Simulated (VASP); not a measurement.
# MnAsS4Cl (a cell with a defect) in VASP: density of states with PBE

Aim: the density of states of MnAsS4Cl (a cell with a defect) with PBE.

Everything below comes from runs of VASP 6.6.1. Logs are shortened: lines on timing, memory, paths and dates and some standing lists are left out, and cuts for length are marked.

### Step 1. The structure

The cell holds a defect, 7 atoms: a = 5.968 Å, b = 6.181 Å, c = 6.576 Å, α = 58.38°, β = 63.39°, γ = 88.90°.

The cell was built by a generator and needn't be a form met in nature.

### Step 2. Density of states, PBE

POSCAR

```
MnAsS4Cl
1.0
    0.0593900000      5.9670730000      0.0615630000
    6.1776890000      0.0593900000     -0.1895470000
    3.2712090000      2.9636460000     -4.8739020000
S Mn As Cl
4 1 1 1
Direct
    0.3884500000      0.4458850000      0.7016670000
    0.5485730000      0.0901650000      0.2884160000
    0.8725760000      0.8018520000      0.7489890000
    0.1913120000      0.6525640000      0.2352340000
    0.9828710000      0.0069690000      0.0153040000
    0.2327580000      0.7697900000      0.4905660000
    0.9184480000      0.4393700000      0.1323930000
```

INCAR.step1

```
ALGO = Fast ; EDIFF = 1E-6
ENCUT = 520 ; GGA = PE
ISIF = 2 ; ISMEAR = -1
LASPH = T ; LCHARG = T
LMAXMIX = 4 ; LREAL = F
LWAVE = F ; NBANDS = 34
NELECT = 51.0 ; NELM = 100
PREC = Accurate ; SIGMA = 0.0685
```

KPOINTS.step1

```
k-points
0
Gamma
  4 4 4
```

INCAR.step2

```
ALGO = Fast ; EDIFF = 1E-6
ENCUT = 520 ; GGA = PE
ICHARG = 11 ; ISIF = 2
ISMEAR = -5 ; LASPH = T
LCHARG = F ; LMAXMIX = 4
LORBIT = 11 ; LREAL = F
LWAVE = F ; NBANDS = 34
NEDOS = 2001 ; NELECT = 51.0
NELM = 100 ; PREC = Accurate
SIGMA = 0.0685
```

KPOINTS.step2

```
k-points
0
Gamma
  6 6 6
```

Potentials or basis: VASP PAW PBE potentials, release 64 (S, Mn_pv, As, Cl).

Run with:

```
$ cat potpaw_PBE.64/S/POTCAR potpaw_PBE.64/Mn_pv/POTCAR potpaw_PBE.64/As/POTCAR potpaw_PBE.64/Cl/POTCAR > POTCAR
$ cp INCAR.step1 INCAR
$ cp KPOINTS.step1 KPOINTS
$ mpirun -np 1 vasp_std > vasp.out
$ cp INCAR.step2 INCAR
$ cp KPOINTS.step2 KPOINTS
$ mpirun -np 1 vasp_std > vasp.out
```

OUTCAR:

```text
EDIFF = 1E-6
   ENCUT = 520
   GGA = PE
   ICHARG = 11
   ISIF = 2
   ISMEAR = -5
   LASPH = T
   LORBIT = 11
   LREAL = F
   NELECT = 51.0
   NELM = 100
   PREC = Accurate

 ion  position               nearest neighbor table
   1  0.388  0.446  0.702-   6 2.23   5 2.72
   2  0.549  0.090  0.288-   6 2.09   7 2.53   5 2.64
   3  0.873  0.802  0.749-   6 2.15   7 2.47   5 2.92
   4  0.191  0.653  0.235-   6 2.25   5 2.57   7 2.62
   5  0.983  0.007  0.015-   4 2.57   2 2.64   1 2.72   3 2.92
   6  0.233  0.770  0.491-   2 2.09   3 2.15   1 2.23   4 2.25
   7  0.918  0.439  0.132-   3 2.47   2 2.53   4 2.62

  LATTYP: Found a triclinic cell.
 ALAT       =     6.1808815405
 B/A-ratio  =     1.4033365107
 C/A-ratio  =     1.0081105695
 COS(alpha) =     0.0004816475
 COS(beta)  =     0.4386798169
 COS(gamma) =     0.7258234384

  Lattice vectors:

 A1 = (   6.1776890000,   0.0593900000,  -0.1895470000)
 A2 = (   6.2370790000,   6.0264630000,  -0.1279840000)
 A3 = (   2.9064800000,  -2.9042560000,   4.6843550000)

Analysis of symmetry for initial positions (statically):
=====================================================================
 Subroutine PRICEL returns:
 Original cell was already a primitive cell.

 Routine SETGRP: Setting up the symmetry group for a
 triclinic supercell.

 Subroutine GETGRP returns: Found  1 space group operations
 (whereof  1 operations were pure point group operations)
 out of a pool of  2 trial point group operations.

The static configuration has the point symmetry C_1 .

Analysis of symmetry for dynamics (positions and initial velocities):
=====================================================================
 Subroutine PRICEL returns:
 Original cell was already a primitive cell.

 Routine SETGRP: Setting up the symmetry group for a
 triclinic supercell.

 Subroutine GETGRP returns: Found  1 space group operations
 (whereof  1 operations were pure point group operations)
 out of a pool of  2 trial point group operations.

The dynamic configuration has the point symmetry C_1 .

 Subroutine INISYM returns: Found  1 space group operations
 (whereof  1 operations are pure point group operations),
 and found     1 'primitive' translations

----------------------------------------------------------------------------------------

                                     Primitive cell

  volume of cell :     177.0968

  direct lattice vectors                    reciprocal lattice vectors
     0.059390000  5.967073000  0.061563000     0.001537516  0.166515771  0.102284235
     6.177689000  0.059390000 -0.189547000     0.165250796 -0.002771629  0.109225784
     3.271209000  2.963646000 -4.873902000    -0.006407215  0.002211075 -0.208130261

  length of vectors
     5.967686098  6.180881541  6.575631273     0.195427559  0.198105476  0.208240598

  position of ions in fractional coordinates (direct lattice)
     0.388450000  0.445885000  0.701667000
     0.548573000  0.090165000  0.288416000
     0.872576000  0.801852000  0.748989000
     0.191312000  0.652564000  0.235234000
     0.982871000  0.006969000  0.015304000
     0.232758000  0.769790000  0.490566000
     0.918448000  0.439370000  0.132393000

  ion indices of the primitive-cell ions
   primitive index   ion index
                 1           1
                 2           2
                 3           3
                 4           4
                 5           5
                 6           6
                 7           7

----------------------------------------------------------------------------------------

 KPOINTS: k-points

Automatic generation of k-mesh.
 Grid dimensions read from file:
 generate k-points for:    6    6    6

 Generating k-lattice:

  Cartesian coordinates                     Fractional coordinates (reciprocal lattice)
     0.000256253  0.027752629  0.017047372     0.166666667  0.000000000  0.000000000
     0.027541799 -0.000461938  0.018204297    -0.000000000  0.166666667  0.000000000
    -0.001067869  0.000368513 -0.034688377     0.000000000  0.000000000  0.166666667

  Length of vectors
     0.032571260  0.033017579  0.034706766

  Shift w.r.t. Gamma in fractional coordinates (k-lattice)
     0.000000000  0.000000000  0.000000000

 TETIRR: Found    648 inequivalent tetrahedra from     1296

 Subroutine IBZKPT returns following result:
 ===========================================

 Found    112 irreducible k-points:

 Following reciprocal coordinates:
            Coordinates               Weight
  0.000000  0.000000  0.000000      1.000000
  0.166667 -0.000000 -0.000000      2.000000
  0.333333 -0.000000 -0.000000      2.000000
  0.500000 -0.000000  0.000000      1.000000
 -0.000000  0.166667 -0.000000      2.000000
  0.166667  0.166667 -0.000000      2.000000
[... 16 lines left out ...]
  0.333333 -0.000000  0.166667      2.000000
  0.500000 -0.000000  0.166667      2.000000
 [... further k-points ...]
   k-points           NKPTS =    112   k-points in BZ     NKDIM =    112   number of bands    NBANDS=     34
   number of dos      NEDOS =   2001   number of ions     NIONS =      7
   total plane-waves  NPLWV = 115200
   dimension x,y,z NGX =    48 NGY =   48 NGZ =   50
   dimension x,y,z NGXF=    96 NGYF=   96 NGZF=  100
   ions per type =               4   1   1   1
   NGX,Y,Z   is equivalent  to a cutoff of  13.37, 12.91, 12.64 a.u.
   NGXF,Y,Z  is equivalent  to a cutoff of  26.74, 25.82, 25.28 a.u.
 SYSTEM =  unknown system
   PREC   = accura    normal or accurate (medium, high low for compatibility)
   ISTART =      0    job   : 0-new  1-cont  2-samecut
   ICHARG =     11    charge: 1-file 2-atom 10-const
   ISPIN  =      1    spin polarized calculation?
   LNONCOLLINEAR =      F non collinear calculations
   LSORBIT =      F    spin-orbit coupling
   LASPH  =      T    aspherical Exc in radial PAW
   ENCUT  =  520.0 eV  38.22 Ry    6.18 a.u.  11.10 11.49 12.23*2*pi/ulx,y,z
   NELM   =    100;   NELMIN=  2; NELMDL=  0     # of ELM steps
   EDIFF  = 0.1E-05   stopping-criterion for ELM
   LREAL  =      F    real-space projection
   EDIFFG = 0.1E-04   stopping-criterion for IOM
   NSW    =      0    number of steps for IOM
   IBRION =     -1    ionic relax: 0-MD 1-quasi-New 2-CG
   NFREE  =      0    steps in history (QN), initial steepest desc. (CG)
   ISIF   =      2    stress and relaxation
   ISYM   =      2    0-nonsym 1-usesym 2-fastsym
   POTIM  = 0.5000    time-step for ionic-motion
   TEBEG  =    0.0;   TEEND  =   0.0 temperature during run
   PSTRESS=    0.0 pullay stress
   NELECT =      51.0000    total number of electrons
   NUPDOWN=      -1.0000    fix difference up-down
   EMIN   =  10.00;   EMAX   =-10.00  energy-range for DOS
   EFERMI =   0.00;   METHOD = LEGACY
   ISMEAR =    -5;   SIGMA  =   0.07  broadening in eV -4-tet -1-fermi 0-gaus
   EFERMI_NEDOS =   21; number of points for ismear=-14 and -15
   IALGO  =     68    algorithm
   IMIX   =      4    mixing-type and parameters
     AMIX     =   0.40;   BMIX     =  1.00
     AMIX_MAG =   1.60;   BMIX_MAG =  1.00
  volume/ion in A,a.u.               =      25.30       170.73
  Fermi-wavevector in a.u.,A,eV,Ry     =   1.081089  2.042962 15.901849  1.168753
  Thomas-Fermi vector in A             =   2.217096
   LORBIT       =     11    0 simple, 1 ext, 2 COOP (PROOUT), +10 PAW based schemes
   GGA     = PE    functional components
   LHFCALC =     F    Hartree Fock is set to
   AEXX    =    0.0000 exact exchange contribution
   IVDW    =     0    specifies the selected vdW correction
   LEPSILON=     F    determine dielectric tensor
   LRPA    =     F    only Hartree local field effects (RPA)
 non-spin polarized calculation
 RMM-DIIS sequential band-by-band and
 Fermi weights with tetrahedron method with Bloechl corrections
  energy-cutoff  :      520.00
  volume of cell :      177.10
 maximum number of plane-waves:      4798
 NGX is ok and might be reduce to    48

 number of electron      50.9999997 magnetization

 Free energy of the ion-electron system (eV)
  ---------------------------------------------------
  ext. energy  EPLUGINS =         0.00000000
  ---------------------------------------------------
  free energy    TOTEN  =       -21.34117849 eV

  energy without entropy =      -21.34117849  energy(sigma->0) =      -21.34117849

 E-fermi :   3.2502     XC(G=0):  -8.8058

 val. band max:        3.2582040396   @ k =   0.5000   0.5000   0.1667
 cond. band min:       3.2409745816   @ k =   0.0000   0.0000   0.0000
 fundamental gap:     -0.0172294580
 Fermi energy:         3.2502184795

 k-point     1 :       0.0000    0.0000    0.0000
  band No.  band energies     occupation
      1     -44.4339      2.00000
      2     -44.4035      2.00000
      3     -44.2533      2.00000
      4     -13.4373      2.00000
      5     -11.9027      2.00000
      6     -10.1677      2.00000
[... 26 lines left out ...]
     33       7.5347      0.00000
     34       8.2793      0.00000

 k-point     2 :       0.1667   -0.0000   -0.0000
  band No.  band energies     occupation
      1     -44.4339      2.00000
      2     -44.4035      2.00000
      3     -44.2533      2.00000
      4     -13.3809      2.00000
      5     -12.0249      2.00000
      6     -10.1336      2.00000
[... 26 lines left out ...]
     33       7.3868      0.00000
     34       8.2176      0.00000

 k-point     3 :       0.3333   -0.0000   -0.0000
  band No.  band energies     occupation
      1     -44.4339      2.00000
      2     -44.4035      2.00000
      3     -44.2533      2.00000
      4     -13.2386      2.00000
      5     -12.2788      2.00000
      6     -10.1630      2.00000
[... 26 lines left out ...]
     33       7.2884      0.00000
     34       8.0815      0.00000

 k-point     4 :       0.5000   -0.0000    0.0000
  band No.  band energies     occupation
      1     -44.4339      2.00000
      2     -44.4035      2.00000
      3     -44.2533      2.00000
      4     -13.1380      2.00000
      5     -12.4280      2.00000
      6     -10.1864      2.00000
[... 26 lines left out ...]
     33       7.4977      0.00000
     34       7.8413      0.00000

 k-point     5 :      -0.0000    0.1667   -0.0000
  band No.  band energies     occupation
      1     -44.4339      2.00000
      2     -44.4035      2.00000
      3     -44.2533      2.00000
      4     -13.3809      2.00000
      5     -12.0235      2.00000
      6     -10.1119      2.00000
[... 621 lines left out ...]
 k-point    22 :       0.1667    0.0000    0.1667
  band No.  band energies     occupation
      1     -44.4339      2.00000
      2     -44.4035      2.00000
      3     -44.2533      2.00000
      4     -13.3946      2.00000
      5     -11.9789      2.00000
      6     -10.2023      2.00000
[... 26 lines left out ...]
     33       7.3894      0.00000
     34       8.0495      0.00000

 k-point    23 :       0.3333   -0.0000    0.1667
  band No.  band energies     occupation
      1     -44.4339      2.00000
      2     -44.4035      2.00000
      3     -44.2533      2.00000
      4     -13.3157      2.00000
      5     -12.1269      2.00000
      6     -10.2175      2.00000
[... 26 lines left out ...]
     33       7.2505      0.00000
     34       8.2956      0.00000

 k-point    24 :       0.5000   -0.0000    0.1667
  band No.  band energies     occupation
      1     -44.4339      2.00000
      2     -44.4035      2.00000
      3     -44.2533      2.00000
      4     -13.1687      2.00000
      5     -12.3695      2.00000
      6     -10.2255      2.00000
[... 26 lines left out ...]
     33       7.4059      0.00000
     34       8.2403      0.00000

 [... further k-points ...]

------------------------ aborting loop because EDIFF is reached ----------------------------------------

  FORCE on cell =-STRESS in cart. coord.  units (eV):
  Direction    XX          YY          ZZ          XY          YZ          ZX
  --------------------------------------------------------------------------------------
  -------------------------------------------------------------------------------------
  Total       15.0565905     18.5130936     19.4497266      3.6366057     -0.9303595      2.7857341
  in kB      136.2155268    167.4861784    175.9598067     32.9000220     -8.4168731     25.2022684
  external PRESSURE =     159.8871706 kB  Pullay stress =       0.0000000 kB

 VOLUME and BASIS-vectors are now :
 -----------------------------------------------------------------------------
  energy-cutoff  :      520.00
  volume of cell :      177.10
      direct lattice vectors                 reciprocal lattice vectors
     0.059390000  5.967073000  0.061563000     0.001537516  0.166515771  0.102284235
     6.177689000  0.059390000 -0.189547000     0.165250796 -0.002771629  0.109225784
     3.271209000  2.963646000 -4.873902000    -0.006407215  0.002211075 -0.208130261

 POSITION                                       TOTAL-FORCE (eV/Angst)
 -----------------------------------------------------------------------------------
      5.07291      4.42388     -3.48046        -1.570240     -0.687584     -0.585947
      1.53306      4.13349     -1.38903         0.210079      1.157403      1.400790
      7.45551      7.47408     -3.74877         2.038638     -1.074180      1.105743
      4.81220      1.87748     -1.25842         1.682153     -0.988586      0.188082
      0.15149      5.91063     -0.01540         0.007186      0.586648     -0.472377
      6.37409      2.88847     -2.52255        -1.817525     -0.251927      0.488095
      3.20192      5.89891     -0.67201        -0.550291      1.258227     -2.124386
 -----------------------------------------------------------------------------------
    total drift:                                0.010946     -0.014694      0.006087

  FREE ENERGIE OF THE ION-ELECTRON SYSTEM (eV)
  ---------------------------------------------------
  free  energy   TOTEN  =       -21.3411784934 eV

  energy  without entropy=      -21.3411784934  energy(sigma->0) =      -21.34117849

 total charge

# of ion       s       p       d       tot
------------------------------------------
    1        1.366   2.362   0.000   3.728
    2        1.384   2.367   0.000   3.750
    3        1.377   2.344   0.000   3.721
    4        1.383   2.315   0.000   3.698
    5        0.192   6.092   5.186  11.470
    6        1.218   1.499   0.187   2.903
    7        1.640   3.516   0.000   5.156
--------------------------------------------------
tot          8.560  20.494   5.373  34.426
```

Run time: 6.2 min. Hardware: 1 thread of Intel Xeon 6975P-C (Granite Rapids), shared host; peak memory 0.77 GiB.

Results:

```
Valence electrons inside the program's atomic spheres : S 3.73, 3.75, 3.72, 3.70; Mn 11.47; As 2.90; Cl 5.16
```

States per cell in windows of 1 eV (zero at the Fermi level; states under -8 eV left out):
| from (eV) | total | Mn5_d | Cl7_p | S4_p | S3_p | S1_p | S2_p |
| --- | --- | --- | --- | --- | --- | --- | --- |
| -8.0 | 0.00 | 0.00 | 0.00 | 0.00 | 0.00 | 0.00 | 0.00 |
| -7.0 | 3.11 | 0.01 | 0.41 | 0.18 | 0.23 | 0.11 | 0.26 |
| -6.0 | 2.90 | 0.02 | 0.24 | 0.17 | 0.26 | 0.17 | 0.17 |
| -5.0 | 4.24 | 0.04 | 0.89 | 0.20 | 0.30 | 0.28 | 0.24 |
| -4.0 | 5.42 | 0.19 | 0.48 | 0.59 | 0.41 | 0.36 | 0.48 |
| -3.0 | 6.39 | 0.42 | 0.32 | 0.71 | 0.51 | 0.64 | 0.74 |
| -2.0 | 4.08 | 0.32 | 0.63 | 0.29 | 0.17 | 0.63 | 0.27 |
| -1.0 | 7.26 | 4.42 | 0.48 | 0.11 | 0.38 | 0.13 | 0.11 |
| 0.0 | 5.17 | 3.56 | 0.20 | 0.12 | 0.17 | 0.14 | 0.08 |
| 1.0 | 2.01 | 0.12 | 0.07 | 0.20 | 0.21 | 0.16 | 0.10 |
| 2.0 | 3.84 | 0.10 | 0.06 | 0.19 | 0.18 | 0.20 | 0.15 |
| 3.0 | 2.47 | 0.06 | 0.04 | 0.13 | 0.11 | 0.07 | 0.13 |
| 4.0 | 3.65 | 0.09 | 0.07 | 0.13 | 0.09 | 0.08 | 0.22 |
| 5.0 | 0.07 | 0.00 | 0.00 | 0.00 | 0.00 | 0.00 | 0.00 |
| 6.0 | 0.00 | 0.00 | 0.00 | 0.00 | 0.00 | 0.00 | 0.00 |

Caveat: the cell carries a net charge on a neutralising background, which shifts energy and pressure; the cell is charged against a uniform background, so pressure and absolute levels hang on convention; an odd number of electrons without spin polarisation forces a metal; a magnetic or distorted state may lie lower; the run has no spin polarisation; semilocal functionals often make such compounds metallic where correlation or magnetic order opens a gap, which also shifts bond lengths; tetrahedron occupations give inexact forces and stress in metals.
